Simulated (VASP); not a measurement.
# MgS (F-43m) in VASP: single point with r2SCANh

Aim: the single point of MgS with r2SCANh.

Everything below comes from runs of VASP 6.6.1. Logs are shortened: lines on timing, memory, paths and dates and some standing lists are left out, and cuts for length are marked.

## 1. The cell of the first run

The structure is cubic, space group F-43m (No. 216). Conventional cell: a = 5.662 Å, b = 5.662 Å, c = 5.662 Å, α = 90.00°, β = 90.00°, γ = 90.00°. Mg (site symmetry -43m) has 4 S at 2.45 Å within 3.2 Å. S (site symmetry -43m) has 4 Mg at 2.45 Å within 3.2 Å.

## 2. Single point, r2SCANh

POSCAR reads:

```
MgS
1.0
   -5.6619532700      5.6619532700     -5.6619532700
    5.6619532700      5.6619532700      5.6619532700
    5.6619532700     -5.6619532700     -5.6619532700
Mg S
16 16
Direct
    0.0000000000      0.0000000000      0.0000000000
    0.0000000000      0.2500000000      0.7500000000
    0.0000000000      0.5000000000      0.5000000000
    0.0000000000      0.7500000000      0.2500000000
    0.2500000000      0.0000000000      0.7500000000
    0.2500000000      0.2500000000      0.5000000000
    0.2500000000      0.5000000000      0.2500000000
    0.2500000000      0.7500000000      0.0000000000
    0.5000000000      0.0000000000      0.5000000000
    0.5000000000      0.2500000000      0.2500000000
    0.5000000000      0.5000000000      0.0000000000
    0.5000000000      0.7500000000      0.7500000000
    0.7500000000      0.0000000000      0.2500000000
    0.7500000000      0.2500000000      0.0000000000
    0.7500000000      0.5000000000      0.7500000000
    0.7500000000      0.7500000000      0.5000000000
    0.0000000000      0.0000000000      0.2500000000
    0.0000000000      0.2500000000      0.0000000000
    0.0000000000      0.5000000000      0.7500000000
    0.0000000000      0.7500000000      0.5000000000
    0.2500000000      0.0000000000      0.0000000000
    0.2500000000      0.2500000000      0.7500000000
    0.2500000000      0.5000000000      0.5000000000
    0.2500000000      0.7500000000      0.2500000000
    0.5000000000      0.0000000000      0.7500000000
    0.5000000000      0.2500000000      0.5000000000
    0.5000000000      0.5000000000      0.2500000000
    0.5000000000      0.7500000000      0.0000000000
    0.7500000000      0.0000000000      0.5000000000
    0.7500000000      0.2500000000      0.2500000000
    0.7500000000      0.5000000000      0.0000000000
    0.7500000000      0.7500000000      0.7500000000
```

INCAR.step1 reads:

```
SYSTEM = MgS
PREC = Accurate
ENCUT = 520
EDIFF = 1E-5
ISMEAR = 0
SIGMA = 0.01
LREAL = Auto
LASPH = .True.
NELM = 80
ALGO = Normal
ISIF = 2
LWAVE = .True.
LCHARG = .False.
NBANDS = 86
GGA = PE
LUSENCCL = .False.
```

INCAR.step2 reads:

```
SYSTEM = MgS
PREC = Accurate
ENCUT = 520
EDIFF = 1E-6
ISMEAR = 0
SIGMA = 0.01
LREAL = Auto
LASPH = .True.
NELM = 80
ALGO = Normal
ISIF = 2
LWAVE = .False.
LCHARG = .False.
METAGGA = R2SCAN
LHFCALC = .True.
AEXX = 0.1
LMIXTAU = .True.
PRECFOCK = Fast
NBANDS = 86
ISTART = 1
LUSENCCL = .False.
```

KPOINTS reads:

```
regular mesh
0
Gamma
  1 1 1
  0 0 0
```

Potentials or basis: VASP PAW PBE potentials, release 64 (Mg, S).

Command:

```bash
$ cat potpaw_PBE.64/Mg/POTCAR potpaw_PBE.64/S/POTCAR > POTCAR
$ cp INCAR.step1 INCAR
$ mpirun -np 1 vasp_gam > vasp.out
$ cp INCAR.step2 INCAR
$ mpirun -np 1 vasp_gam > vasp.out
```

OUTCAR:

```text
SYSTEM = MgS
   PREC = Accurate
   ENCUT = 520
   EDIFF = 1E-6
   ISMEAR = 0
   LREAL = Auto
   LASPH = .True.
   NELM = 80
   ISIF = 2
   METAGGA = R2SCAN
   LHFCALC = .True.
   AEXX = 0.1
   PRECFOCK = Fast
   ISTART = 1

 ion  position               nearest neighbor table
   1  0.000  0.000  0.000-  17 2.45  18 2.45  21 2.45  32 2.45
   2  0.000  0.250  0.750-  18 2.45  19 2.45  22 2.45  29 2.45
   3  0.000  0.500  0.500-  19 2.45  20 2.45  23 2.45  30 2.45
   4  0.000  0.750  0.250-  17 2.45  20 2.45  24 2.45  31 2.45
   5  0.250  0.000  0.750-  20 2.45  21 2.45  22 2.45  25 2.45
   6  0.250  0.250  0.500-  17 2.45  22 2.45  23 2.45  26 2.45
[... 24 lines left out ...]
  31  0.750  0.500  0.000-   4 2.45  11 2.45  14 2.45  15 2.45
  32  0.750  0.750  0.750-   1 2.45  12 2.45  15 2.45  16 2.45

  LATTYP: Found a body centered cubic cell.
 ALAT       =    11.3239065400

  Lattice vectors:

 A1 = (  -5.6619532700,   5.6619532700,  -5.6619532700)
 A2 = (   5.6619532700,   5.6619532700,   5.6619532700)
 A3 = (   5.6619532700,  -5.6619532700,  -5.6619532700)

Analysis of symmetry for initial positions (statically):
=====================================================================
 Subroutine PRICEL returns following result:

  LATTYP: Found a face centered cubic cell.
 ALAT       =     5.6619532700

  Lattice vectors:

 A1 = (   2.8309766350,   0.0000000000,   2.8309766350)
 A2 = (   0.0000000000,  -2.8309766350,   2.8309766350)
 A3 = (   2.8309766350,  -2.8309766350,   0.0000000000)

  16 primitive cells build up your supercell.

 Routine SETGRP: Setting up the symmetry group for a
 body centered cubic supercell.

 Subroutine GETGRP returns: Found 24 space group operations
 (whereof 24 operations were pure point group operations)
 out of a pool of 48 trial point group operations.

The static configuration has the point symmetry T_d .

Analysis of symmetry for dynamics (positions and initial velocities):
=====================================================================
 Subroutine PRICEL returns following result:

  LATTYP: Found a face centered cubic cell.
 ALAT       =     5.6619532700

  Lattice vectors:

 A1 = (   2.8309766350,   0.0000000000,   2.8309766350)
 A2 = (   0.0000000000,  -2.8309766350,   2.8309766350)
 A3 = (   2.8309766350,  -2.8309766350,   0.0000000000)

  16 primitive cells build up your supercell.

 Routine SETGRP: Setting up the symmetry group for a
 body centered cubic supercell.

 Subroutine GETGRP returns: Found 24 space group operations
 (whereof 24 operations were pure point group operations)
 out of a pool of 48 trial point group operations.

The dynamic configuration has the point symmetry T_d .

[... 92 lines left out ...]
   IMIX   =      1    mixing-type and parameters
     AMIX     =   0.40;   BMIX     =  1.00
     AMIX_MAG =   1.60;   BMIX_MAG =  1.00
  volume/ion in A,a.u.               =      22.69       153.11
  Fermi-wavevector in a.u.,A,eV,Ry     =   0.917963  1.734699 11.465034  0.842656
  Thomas-Fermi vector in A             =   2.042991
   LORBIT       =      0    0 simple, 1 ext, 2 COOP (PROOUT), +10 PAW based schemes
   METAGGA = R2SCAN    functional components
   LHFCALC =     T    Hartree Fock is set to
   PRECFOCK=fast      Normal, Fast or Accurate (Low or Medium for compatibility)
   ENCUT4O =  -1.0   cutoff for four orbital integrals eV
   NKREDX  =     1    reduce k-point grid by
   NKREDY  =     1    reduce k-point grid by
   NKREDZ  =     1    reduce k-point grid by
   AEXX    =    0.1000 exact exchange contribution
   HFSCREEN=    0.0000 screening length (either q_TF or 0.3 A-1)
   HFSCREENC=   0.0000 screening length for correlation (either q_TF or 0.3 A-1)
   ENCUTFOCK=  -1.0 apply spherical cutoff to Coloumb kernel
   IVDW    =     0    specifies the selected vdW correction
   LEPSILON=     F    determine dielectric tensor
   LRPA    =     F    only Hartree local field effects (RPA)
 non-spin polarized calculation
 Gauss-broadening in eV      SIGMA  =   0.01
  energy-cutoff  :      520.00
  volume of cell :      726.04
 maximum number of plane-waves:      9739
 NGX is ok and might be reduce to    80
  NGX = 40; NGY = 40; NGZ = 40

 number of electron     127.9999983 magnetization

 Free energy of the ion-electron system (eV)
  ---------------------------------------------------
  ext. energy  EPLUGINS =         0.00000000
  ---------------------------------------------------
  free energy    TOTEN  =      -248.09352750 eV

  energy without entropy =     -248.09352750  energy(sigma->0) =     -248.09352750

 E-fermi :   0.4257     XC(G=0):  -8.0123

 val. band max:        0.3742689417   @ k =   0.0000   0.0000   0.0000
 cond. band min:       5.1260801675   @ k =   0.0000   0.0000   0.0000
 fundamental gap:      4.7518112258
 Fermi energy:         0.4256693718

 k-point     1 :       0.0000    0.0000    0.0000
  band No.  band energies     occupation
      1     -11.7507      2.00000
      2     -11.0444      2.00000
      3     -11.0444      2.00000
      4     -11.0444      2.00000
      5     -11.0444      2.00000
      6     -11.0444      2.00000
[... 68 lines left out ...]
     75       8.0270      0.00000
     76       8.0270      0.00000
 [bands above 76 left out]

------------------------ aborting loop because EDIFF is reached ----------------------------------------

  FORCE on cell =-STRESS in cart. coord.  units (eV):
  Direction    XX          YY          ZZ          XY          YZ          ZX
  --------------------------------------------------------------------------------------
  -------------------------------------------------------------------------------------
  Total       -1.4718853     -1.4718853     -1.4718853     -0.0000000      0.0000000     -0.0000000
  in kB       -3.2480725     -3.2480725     -3.2480725     -0.0000000      0.0000000     -0.0000000
  external PRESSURE =      -3.2480725 kB  Pullay stress =       0.0000000 kB

 VOLUME and BASIS-vectors are now :
 -----------------------------------------------------------------------------
  energy-cutoff  :      520.00
  volume of cell :      726.04
      direct lattice vectors                 reciprocal lattice vectors
    -5.661953270  5.661953270 -5.661953270     0.000000000  0.088308747 -0.088308747
     5.661953270  5.661953270  5.661953270     0.088308747  0.088308747  0.000000000
     5.661953270 -5.661953270 -5.661953270     0.088308747  0.000000000 -0.088308747

 POSITION                                       TOTAL-FORCE (eV/Angst)
 -----------------------------------------------------------------------------------
      0.00000      0.00000      0.00000        -0.000000      0.000000      0.000000
      5.66195     -2.83098     -2.83098        -0.000000      0.000000      0.000000
      5.66195      0.00000      0.00000        -0.000000      0.000000      0.000000
      5.66195      2.83098      2.83098        -0.000000      0.000000      0.000000
      2.83098     -2.83098     -5.66195        -0.000000      0.000000      0.000000
      2.83098      0.00000     -2.83098        -0.000000      0.000000      0.000000
[... 24 lines left out ...]
     -1.41549      7.07744     -1.41549         0.000000      0.000000     -0.000000
      4.24646      4.24646     -4.24646         0.000000      0.000000     -0.000000
 -----------------------------------------------------------------------------------
    total drift:                                0.000038     -0.000007      0.000009

  FREE ENERGIE OF THE ION-ELECTRON SYSTEM (eV)
  ---------------------------------------------------
  free  energy   TOTEN  =      -248.0935274961 eV

  energy  without entropy=     -248.0935274961  energy(sigma->0) =     -248.09352750
```

OSZICAR.step1:

```text
N       E                     dE             d eps       ncg     rms          rms(c)
DAV:   1     0.940022544917E+03    0.94002E+03   -0.55779E+04   172   0.129E+03
DAV:   2    -0.224315532389E+02   -0.96245E+03   -0.90401E+03   242   0.222E+02
DAV:   3    -0.139958328174E+03   -0.11753E+03   -0.11692E+03   208   0.829E+01
DAV:   4    -0.143305122770E+03   -0.33468E+01   -0.33424E+01   216   0.165E+01
DAV:   5    -0.143382585146E+03   -0.77462E-01   -0.77450E-01   218   0.264E+00    0.162E+01
DAV:   6    -0.135264627412E+03    0.81180E+01   -0.19364E+01   200   0.852E+00    0.131E+01
DAV:   7    -0.134641108139E+03    0.62352E+00   -0.43236E+00   200   0.401E+00    0.918E+00
DAV:   8    -0.134792006788E+03   -0.15090E+00   -0.25554E-01   194   0.164E+00    0.260E+00
DAV:   9    -0.134781296389E+03    0.10710E-01   -0.30115E-02   216   0.404E-01    0.547E-01
DAV:  10    -0.134789433160E+03   -0.81368E-02   -0.10508E-02   194   0.285E-01    0.558E-02
DAV:  11    -0.134789798534E+03   -0.36537E-03   -0.59641E-04   200   0.580E-02    0.638E-02
DAV:  12    -0.134789835997E+03   -0.37463E-04   -0.13823E-04   200   0.260E-02    0.714E-02
DAV:  13    -0.134789835578E+03    0.41840E-06   -0.50291E-05   184   0.144E-02
   1 F= -.13478984E+03 E0= -.13478984E+03  d E =-.161057E-14
```

It took 5.4 min on 1 × NVIDIA H100 80GB with 1 thread of AMD EPYC 7R13 (Zen 3), shared host; peak memory 1.6 GiB.

Results:

- Free energy: -248.0935 eV
- Pressure: -0.3 GPa
- Band gap on the k mesh: 4.75 eV

Caveat: the k points lie up to 0.78 Å⁻¹ apart; the PAW data sets were made with another functional, which shifts forces and pressure a little; an odd mesh through Γ misses points on the zone boundary, where band edges can lie.
